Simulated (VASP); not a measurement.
Computed with PBE GGA with D3 dispersion (Becke-Johnson damping), VASP's PBE PAW potentials (set 64) (plane waves; VASP 6.6.1).

A VASP calculation is set up with these files.

**POSCAR**
```
PbI2
1
    4.5517899809    -0.0000000000     0.0000000000
   -2.2758949904     3.9419659140    -0.0000000000
    0.0000000000     0.0000000000     6.9874970625
Pb I
1 2
Direct
  0.0000000000   0.0000000000   0.0000000000
  0.3333330000   0.6666670000   0.2680000000
  0.6666670000   0.3333330000   0.7320000000
```

**KPOINTS**
```
K-points
0
Gamma
8 8 5
0 0 0
```

### INCAR
```
SYSTEM = PbI2
PREC = Normal
ENCUT = 400
EDIFF = 1E-5
NELM = 100
ALGO = Fast
LREAL = .FALSE.
LASPH = .TRUE.
ISMEAR = 0
SIGMA = 0.05
GGA = PE
IVDW = 12
LMAXMIX = 4
LWAVE = .FALSE.
LCHARG = .FALSE.
NELMIN = 4
IBRION = 2
ISIF = 2
NSW = 20
EDIFFG = -0.03
```

POTCAR, in this order: Pb_d I (PBE.64 set). Program: vasp_std.

### Question
Predict the energy per atom (σ→0), dispersion energy.

### Answer

| Quantity | Value |
|---|---|
| energy per atom (σ→0) | -3.156 eV/atom |
| dispersion energy | -0.911 eV |

File OSZICAR:
```
...
   2 F= -.94682509E+01 E0= -.94682509E+01  d E =-.661764E-03
       N       E                     dE             d eps       ncg     rms          rms(c)
DAV:   1    -0.855719940037E+01   -0.73252E-05   -0.25799E-01  1462   0.206E+00    0.178E-01
RMM:   2    -0.855802338921E+01   -0.82399E-03   -0.92909E-03  1438   0.554E-01    0.256E-02
RMM:   3    -0.855810088237E+01   -0.77493E-04   -0.11543E-03  1520   0.267E-01    0.522E-02
RMM:   4    -0.855809964023E+01    0.12421E-05   -0.15232E-04  1403   0.107E-01    0.269E-02
RMM:   5    -0.855809874031E+01    0.89991E-06   -0.33948E-05  1067   0.485E-02
   3 F= -.94693150E+01 E0= -.94693150E+01  d E =-.172591E-02
```

The compound is PbI2 in the 1T layered structure. This run relaxes the ions in a fixed cell. Symmetry was kept, so distortions that lower it aren't found.
